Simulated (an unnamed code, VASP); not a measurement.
# VTeSe (1T-VSeTe bilayer, like faces together): VASP beside the unnamed code, part 2 of 2

Wanted: the spread between two codes on one cell, functional and k mesh. Of the first pair: The structure shown is the start of the unnamed-code relaxation below; VASP solves that cell, so the two are compared at the walk's first step.

VASP 6.6.1 and the unnamed code.

So far: The structure; the unnamed code: relaxation, LDA.

### 3. VASP: single point, LDA, start cell, pair 1

Level of this step: LDA, zero-moment start; plane waves and PAW (Te, V_sv, Se) (VASP).

The same cell, functional (in two slightly different forms), mesh and smearing now go to VASP, with its own data sets.

Lines of VASP's logs that name or quote its potential files are left out.

INCAR reads:

```
SYSTEM = VTeSe
PREC = Accurate
ENCUT = 400
EDIFF = 1E-06
NELM = 200
ISMEAR = -1
SIGMA = 0.05
LREAL = .FALSE.
ALGO = Normal
GGA = PW92
NBANDS = 34
ISPIN = 2
MAGMOM = -0 -0 0 0 -0 -0
LASPH = .TRUE.
LMAXMIX = 4
LORBIT = 11
LWAVE = .FALSE.
LCHARG = .FALSE.
ISIF = 2
LDIPOL = .TRUE.
IDIPOL = 3
DIPOL = 0.5 0.5 0.5
LVHAR = .TRUE.
GGA_COMPAT = .FALSE.
NELMDL = -8
KPAR = 2
```

POSCAR reads:

```
VTeSe
1.0
    3.4650000000      0.0000000000      0.0000000000
   -1.7325000000      3.0007780000      0.0000000000
    0.0000000000      0.0000000000     51.5640910000
Te V Se
2 2 2
Direct
    0.6666666111      0.3333332223      0.4004724916
    0.9999999444      0.9999998890      0.5995275084
    0.9999999444      0.9999998890      0.4378249585
    0.3333332778      0.6666665556      0.5621750415
    0.3333332778      0.6666665556      0.4699403312
    0.6666666111      0.3333332223      0.5300596882
```

KPOINTS reads:

```
Automatic mesh
0
Gamma
12 12 1
0 0 0
```

Potentials, in the order of the species: Te, V_sv and Se (LDA family, release 64).

Run with:

```console
> mpirun -np 2 vasp_std
```

Numbers of over 12 decimals in the logs are rounded to 6 here.

The log of the run:

```text
[banner, memory and clock lines left out]
running    2 mpi-ranks, on    1 nodes
 distrk:  each k-point on    1 cores,    2 groups
 distr:  one band on    1 cores,    1 groups

 POSCAR found type information on POSCAR TeV Se
 POSCAR found :  3 types and       6 ions
|                                                                             |
|               ----> ADVICE to this user running VASP <----                  |
|                                                                             |
|     You enforced a specific xc type in the INCAR file but a different       |
|     [... a line on the potential file left out ...]
|     I HOPE YOU KNOW WHAT YOU ARE DOING!                                     |
|                                                                             |

 LDA part: xc-table for (Slater(with rela. corr.)+PW92), standard interpolation
|                                                                             |
|           W    W    AA    RRRRR   N    N  II  N    N   GGGG   !!!           |
|           W    W   A  A   R    R  NN   N  II  NN   N  G    G  !!!           |
|           W    W  A    A  R    R  N N  N  II  N N  N  G       !!!           |
|           W WW W  AAAAAA  RRRRR   N  N N  II  N  N N  G  GGG   !            |
|           WW  WW  A    A  R   R   N   NN  II  N   NN  G    G                |
|           W    W  A    A  R    R  N    N  II  N    N   GGGG   !!!           |
|                                                                             |
|     One of the lattice vectors is very long (>50 A), but AMIN is rather     |
|     large. This can spoil convergence since charge sloshing might occur     |
|     along the long lattice vector. If problems with convergence are         |
|     observed, try to decrease AMIN to a smaller value (e.g. 0.01).          |
|     Note: This warning only applies if the self-consistency cycle is        |
|     used.                                                                   |
|                                                                             |

 POSCAR, INCAR and KPOINTS ok, starting setup
 FFT: planning ... GRIDC
 FFT: planning ... GRID_SOFT
 FFT: planning ... GRID
 WAVECAR not read
 entering main loop
       N       E                     dE             d eps       ncg     rms          rms(c)
DAV:   1     0.332298379801E+03    0.33230E+03   -0.21158E+04  3440   0.899E+02
DAV:   2    -0.132022868766E+02   -0.34550E+03   -0.33613E+03  3416   0.262E+02
DAV:   3    -0.422133090346E+02   -0.29011E+02   -0.28398E+02  3198   0.679E+01
DAV:   4    -0.433772441866E+02   -0.11639E+01   -0.11515E+01  3424   0.141E+01
DAV:   5    -0.434118954363E+02   -0.34651E-01   -0.34589E-01  3484   0.230E+00
DAV:   6    -0.434125822921E+02   -0.68686E-03   -0.68629E-03  3458   0.298E-01
DAV:   7    -0.434126006987E+02   -0.18407E-04   -0.18405E-04  3450   0.503E-02
DAV:   8    -0.434126013775E+02   -0.67879E-06   -0.67848E-06  2854   0.870E-03    0.243E+01
DAV:   9    -0.563592413169E+02   -0.12947E+02   -0.55971E+01  2974   0.595E+01    0.468E+01
DAV:  10    -0.408563858087E+02    0.15503E+02   -0.10483E+02  3216   0.784E+01    0.177E+01
DAV:  11    -0.478473576191E+02   -0.69910E+01   -0.71555E+01  3302   0.213E+01    0.230E+01
DAV:  12    -0.438189109670E+02    0.40284E+01   -0.90187E+01  3660   0.284E+01    0.157E+01
DAV:  13    -0.390191716142E+02    0.47997E+01   -0.23239E+01  3218   0.130E+01    0.910E+00
DAV:  14    -0.382125103516E+02    0.80666E+00   -0.12425E+00  3206   0.674E+00    0.590E+00
[...]
DAV:  25    -0.378506838462E+02    0.60309E-03   -0.45601E-04  3040   0.144E-01    0.259E-01
DAV:  26    -0.378503731991E+02    0.31065E-03   -0.85200E-04  3098   0.146E-01    0.134E-01
DAV:  27    -0.378504002332E+02   -0.27034E-04   -0.13618E-04  2996   0.625E-02    0.701E-02
DAV:  28    -0.378504325068E+02   -0.32274E-04   -0.71600E-05  3178   0.410E-02    0.466E-02
DAV:  29    -0.378504495063E+02   -0.16999E-04   -0.12237E-05  2526   0.135E-02    0.374E-02
DAV:  30    -0.378504363611E+02    0.13145E-04   -0.13668E-06  1440   0.629E-03    0.361E-02
DAV:  31    -0.378504336133E+02    0.27478E-05   -0.47631E-07  1352   0.459E-03    0.378E-02
DAV:  32    -0.378504332115E+02    0.40179E-06   -0.10562E-06  1352   0.392E-03
   1 F= -.37850433E+02 E0= -.37822485E+02  d E =-.558969E-01  mag=    -0.0008
```

Parts of OUTCAR (step 3):

```text
ion  position               nearest neighbor table
   1  0.667  0.333  0.400-   3 2.78   3 2.78   3 2.78
   2  1.000  1.000  0.600-   4 2.78   4 2.78   4 2.78
   3  1.000  1.000  0.438-   5 2.60   5 2.60   5 2.60   1 2.78   1 2.78   1 2.78
   4  0.333  0.667  0.562-   6 2.60   6 2.60   6 2.60   2 2.78   2 2.78   2 2.78
   5  0.333  0.667  0.470-   3 2.60   3 2.60   3 2.60
   6  0.667  0.333  0.530-   4 2.60   4 2.60   4 2.60

  LATTYP: Found a hexagonal cell.
 ALAT       =     3.4650000000
 C/A-ratio  =    14.8814115440

 Subroutine GETGRP returns: Found  6 space group operations
 (whereof  6 operations were pure point group operations)

The static configuration has the point symmetry C_3v.

 Found     19 irreducible k-points:

   k-points           NKPTS =     19   k-points in BZ     NKDIM =     19   number of bands    NBANDS=     34

   dimension x,y,z NGX =    24 NGY =   24 NGZ =  336
   dimension x,y,z NGXF=    48 NGYF=   48 NGZF=  672

   ENCUT  =  400.0 eV  29.40 Ry    5.42 a.u.   5.65  5.65 84.09*2*pi/ulx,y,z

   NELECT =      50.0000    total number of electrons

 k-points in reciprocal lattice and weights: Automatic mesh
   0.00000000  0.00000000  0.00000000       0.007
   0.08333333  0.00000000  0.00000000       0.042
   0.16666667  0.00000000  0.00000000       0.042
   0.25000000  0.00000000  0.00000000       0.042
   0.33333333  0.00000000  0.00000000       0.042
   0.41666667  0.00000000  0.00000000       0.042
   0.50000000  0.00000000  0.00000000       0.021
   0.08333333  0.08333333  0.00000000       0.042
   0.16666667  0.08333333  0.00000000       0.083
[...]
0.33333333  0.25000000  0.00000000       0.083
   0.33333333  0.33333333  0.00000000       0.014

 dipolmoment           0.000000      0.000000      0.000642 electrons x Angstroem

 average (electrostatic) potential at core
       1 -97.1334       2 -97.1256       3 -83.0956       4 -83.0911       5 -66.2515
       6 -66.2514

 E-fermi :  -1.9190

 spin component 1
 k-point     1 :       0.0000    0.0000    0.0000
  band No.  band energies     occupation
    ...
     17      -3.4579      1.00000
     18      -3.4579      1.00000
     19      -3.4289      1.00000
     20      -3.4289      1.00000
     21      -2.1998      0.99637
     22      -1.8689      0.26835
     23      -1.8689      0.26835
     24      -1.8607      0.23751
     25      -1.8607      0.23751
     26      -1.6069      0.00194
    ...

 k-point     2 :       0.0833    0.0000    0.0000
  band No.  band energies     occupation
    ...
     21      -2.2597      0.99890
     22      -2.1493      0.99009
     23      -2.0226      0.88808
     24      -1.9833      0.78328
     25      -1.9687      0.72986
     26      -1.7576      0.03812
     27      -0.8559      0.00000
     28      -0.6851      0.00000
     29      -0.5993      0.00000
     30      -0.4787      0.00000
    ...

 k-point     3 :       0.1667    0.0000    0.0000
  band No.  band energies     occupation
    ...
     22      -3.0615      1.00000
     23      -2.2052      0.99674
     24      -2.1811      0.99473
     25      -2.1338      0.98655
     26      -1.9271      0.54037
     27      -1.1778      0.00000
     28      -0.8998      0.00000
     29      -0.6406      0.00000
     30      -0.5143      0.00000
     31      -0.1268      0.00000
    ...

 k-point     4 :       0.2500    0.0000    0.0000
  band No.  band energies     occupation
    ...
     22      -3.4581      1.00000
     23      -2.3570      0.99984
     24      -2.3210      0.99968
     25      -2.2853      0.99934
     26      -2.1882      0.99543
     27      -1.2517      0.00000
     28      -1.0957      0.00000
     29      -0.8046      0.00000
     30      -0.6979      0.00000
     31      -0.3380      0.00000
    ...

 k-point     5 :       0.3333    0.0000    0.0000
  band No.  band energies     occupation
    ...
     22      -3.5985      1.00000
     23      -2.4737      0.99998
     24      -2.4045      0.99994
     25      -2.3895      0.99992
     26      -2.3381      0.99977
     27      -1.1350      0.00000
     28      -1.0164      0.00000
     29      -0.9908      0.00000
     30      -0.9256      0.00000
     31      -0.0561      0.00000
    ...

 k-point     6 :       0.4167    0.0000    0.0000
  band No.  band energies     occupation
    ...
     22      -3.7277      1.00000
     23      -2.5822      1.00000
     24      -2.5081      0.99999
     25      -2.4181      0.99995
     26      -2.3129      0.99962
     27      -1.0973      0.00000
     28      -1.0752      0.00000
     29      -0.9489      0.00000
     30      -0.8763      0.00000
     31       0.3282      0.00000
    ...

  Total       -8.1753960     -8.1753959    -13.2665858      0.0000000      0.0000000     -0.0000000
  in kB      -24.4306436    -24.4306432    -39.6447132      0.0000000      0.0000000     -0.0000000
  external PRESSURE =     -29.5020000 kB  Pullay stress =       0.0000000 kB

  energy-cutoff  :      400.00
  volume of cell :      536.15
      direct lattice vectors                 reciprocal lattice vectors
     3.465000000  0.000000000  0.000000000     0.288600289  0.166623456  0.000000000
    -1.732500000  3.000778000  0.000000000     0.000000000  0.333246911  0.000000000
     0.000000000  0.000000000 51.564091000     0.000000000  0.000000000  0.019393341

 POSITION                                       TOTAL-FORCE (eV/Angst)
 -----------------------------------------------------------------------------------
      1.73250      1.00026     20.65000        -0.000000     -0.000000      1.530325
      1.73250      3.00078     30.91409        -0.000000     -0.000000     -1.536809
      1.73250      3.00078     22.57605         0.000000      0.000000      0.570681
      0.00000      2.00052     28.98804        -0.000000     -0.000000     -0.552602
      0.00000      2.00052     24.23205        -0.000000     -0.000000     -1.958937
      1.73250      1.00026     27.33205        -0.000000     -0.000000      1.947343
 -----------------------------------------------------------------------------------
    total drift:                                0.000000      0.001700     -0.000310

  FREE ENERGIE OF THE ION-ELECTRON SYSTEM (eV)
  ---------------------------------------------------
  free  energy   TOTEN  =       -37.8504332115 eV

  energy  without entropy=      -37.7945363455  energy(sigma->0) =      -37.82248478

 vacuum level on the upper side and lower side of the slab         2.815         2.808

 total charge
# of ion       s       p       d       tot
------------------------------------------
    1        1.400   1.936   0.049   3.385
    2        1.400   1.935   0.049   3.384
    3        2.210   6.152   2.991  11.353
    4        2.209   6.152   2.995  11.356
    5        1.485   2.247   0.037   3.770
    6        1.485   2.248   0.037   3.770
--------------------------------------------------
tot         10.189  20.670   6.158  37.017

 magnetization (x)
# of ion       s       p       d       tot
------------------------------------------
    1       -0.000  -0.000   0.000  -0.000
    2        0.000   0.000  -0.000   0.000
    3        0.000   0.000   0.004   0.004
    4       -0.000  -0.000  -0.007  -0.007
    5       -0.000  -0.000   0.000  -0.000
    6        0.000   0.000  -0.000   0.000
--------------------------------------------------
tot         -0.000   0.000  -0.003  -0.003

[... 6 further parts left out ...]
```

This run allows spin, but its moments start at zero, where symmetry between the spins tends to hold them, although V can carry a moment.

### 4. Differences

Known differences besides the potentials themselves: the unnamed code cuts the interaction across the vacuum, VASP repeats the sheet with a dipole correction (LDIPOL); the data sets hold 90 valence electrons in the unnamed code (on its default PAW (the set named soft_2) files) and 50 in VASP; the cutoff is 420 eV in the unnamed code and 400 eV in VASP; VASP's log shows a relativistic correction to its local exchange, the unnamed code's none. Total energies have different zeros and are not compared.

Forces (eV/Å; atoms numbered as in POSCAR):

```tsv
atom	unnamed code x, y, z	VASP x, y, z
Te1	0.000, 0.000, 1.439	0.000, 0.000, 1.530
Te2	0.000, 0.000, -1.446	0.000, 0.000, -1.537
V3	0.000, 0.000, 0.686	0.000, 0.000, 0.571
V4	0.000, 0.000, -0.663	0.000, 0.000, -0.553
Se5	0.000, 0.000, -1.992	0.000, 0.000, -1.959
Se6	0.000, 0.000, 1.976	0.000, 0.000, 1.947
```

The forces differ by 49 meV/Å r.m.s., which is 5.8 % of the r.m.s. force of 0.849 eV/Å (both taken over all components). VASP's last cycles still show a density residual of 4e-03, so its state may not be settled. At the cell compared the moments add up to 1.83 μB in the unnamed code and 0.01 μB in VASP, so unlike magnetic states are compared. Where the cell holds vacuum, a pressure given here is an average over it and none of the material.

### 5. The unnamed code: relaxation, LDA

This run makes the geometry at which the two programs are then compared.

The structure compared here is the end of the unnamed-code relaxation.

This is the run of step 2 again, met here at its other cell.

### 6. VASP: single point, LDA, relaxed cell, pair 2

The same cell, functional (in two slightly different forms), mesh and smearing now go to VASP, with its own data sets.

INCAR is that of step 3.

POSCAR reads:

```
VTeSe
1.0
    3.3604738543      0.0000000000      0.0000000000
   -1.6802369271      2.9102557265      0.0000000000
    0.0000000000      0.0000000000     51.5640912129
Te V Se
2 2 2
Direct
    0.6666666667      0.3333333333      0.4085771310
    0.0000000000      1.0000000000      0.5914224703
    0.0000000000      1.0000000000      0.4434995123
    0.3333333334      0.6666666666      0.5565415029
    0.3333333334      0.6666666666      0.4719728854
    0.6666666667      0.3333333333      0.5279864981
```

KPOINTS is that of step 3.

Run with:

```console
> mpirun -np 2 vasp_std
```

The log of the run:

```text
[banner, memory and clock lines left out]
running    2 mpi-ranks, on    1 nodes
[...]
[... a notice as in an earlier step ...]

 LDA part: xc-table for (Slater(with rela. corr.)+PW92), standard interpolation
 [... a notice as in an earlier step ...]

 POSCAR, INCAR and KPOINTS ok, starting setup
[...]
entering main loop
       N       E                     dE             d eps       ncg     rms          rms(c)
DAV:   1     0.356358905084E+03    0.35636E+03   -0.21458E+04  3376   0.907E+02
DAV:   2    -0.130234955812E+02   -0.36938E+03   -0.35836E+03  3440   0.270E+02
DAV:   3    -0.419913756059E+02   -0.28968E+02   -0.28413E+02  3206   0.709E+01
DAV:   4    -0.430082357152E+02   -0.10169E+01   -0.10074E+01  3292   0.137E+01
[...]
DAV:  37    -0.387625349592E+02   -0.33845E-05   -0.31697E-07  1538   0.213E-03    0.112E-03
DAV:  38    -0.387625367958E+02   -0.18366E-05   -0.60352E-08  1478   0.118E-03    0.167E-03
DAV:  39    -0.387625374863E+02   -0.69046E-06   -0.22188E-08  1314   0.869E-04
   1 F= -.38762537E+02 E0= -.38740867E+02  d E =-.433413E-01  mag=     0.0000
```

OUTCAR, selected parts (step 6):

```text
  Total       -0.1531264     -0.1531264     -0.0771579     -0.0000000      0.0000000      0.0000000
  in kB       -0.4864985     -0.4864985     -0.2451386     -0.0000000      0.0000000      0.0000000
  external PRESSURE =      -0.4060452 kB  Pullay stress =       0.0000000 kB

 POSITION                                       TOTAL-FORCE (eV/Angst)
 -----------------------------------------------------------------------------------
      1.68024      0.97009     21.06791        -0.000000     -0.000000     -0.031011
      0.00000      0.00000     30.49616        -0.000000     -0.000000      0.030615
      0.00000      0.00000     22.86865        -0.000000     -0.000000      0.000477
      0.00000      1.94017     28.69756         0.000000     -0.000000      0.000501
      0.00000      1.94017     24.33685        -0.000000     -0.000000      0.030821
      1.68024      0.97009     27.22514        -0.000000      0.000000     -0.031404
 -----------------------------------------------------------------------------------
    total drift:                               -0.000001      0.000001      0.000316

  FREE ENERGIE OF THE ION-ELECTRON SYSTEM (eV)
  ---------------------------------------------------
  free  energy   TOTEN  =       -38.7625374863 eV

  energy  without entropy=      -38.7191961391  energy(sigma->0) =      -38.74086681

 magnetization (x)
# of ion       s       p       d       tot
------------------------------------------
    1       -0.000  -0.000   0.000  -0.000
    2        0.000   0.000  -0.000   0.000
    3        0.000   0.000   0.000   0.000
    4       -0.000  -0.000  -0.000  -0.000
    5       -0.000  -0.000   0.000   0.000
    6        0.000   0.000  -0.000   0.000
--------------------------------------------------
tot          0.000   0.000   0.000   0.000

[... 1 part as in an earlier step ...]

[... 2 further parts left out ...]
[key lines of the parts left out:]
E-fermi :  -1.6970
```

### 7. Side by side

What differs besides the data sets and the points named for the pairs above, as far as they apply: the data sets hold 90 valence electrons in the unnamed code (on its default PAW (the set named soft_2) files) and 50 in VASP. Total energies have different zeros and are not compared.

The largest component of a force difference here is 31 meV/Å. Where the cell holds vacuum, a pressure given here is an average over it and none of the material.

### 8. Results

```
r.m.s. force difference (single point, LDA, start cell, pair 1)   : 5.8 % of the r.m.s. force
r.m.s. force difference (single point, LDA, relaxed cell, pair 2) : 15 meV/Å
```

What this shows: The r.m.s. force difference is 5.8 % of the r.m.s. force (single point, LDA, start cell, pair 1), beyond the 3 % picked in this series as the mark of a large difference. The data sets hold unlike numbers of valence electrons (90 in the unnamed code and 50 in VASP), so part of the differences may come from the potentials. The single point, LDA, start cell, pair 1 pair compares unlike magnetic states, so its differences don't measure the programs. What causes the difference of the single point, LDA, start cell, pair 1 pair stays open here. The single point, LDA, relaxed cell, pair 2 pair compares unlike magnetic states, so its differences don't measure the programs. What causes the difference of the single point, LDA, relaxed cell, pair 2 pair stays open here. VASP runs on this material, other cells and data sets included, that failed, so that no pair exists: single point, LDA (timeout). Such differences can come from data sets, numerical settings and the points named under the comparisons, not from the functional's error against experiment.

[Lines on the potential files, build, host, timing and source positions are cut from VASP's logs without a mark.]

[Logs are printed without paths, hosts, clocks, repeated set-up lines and the standing remarks that a program may print on its own settings, such as how far it seeks lower states.]

[Hosts, paths, dates, database ids (printed as entryN), source tags and the programs' standing remarks are cut or masked in the printed files.]

[VASP runs that did not converge can be left out without a line of their own.]
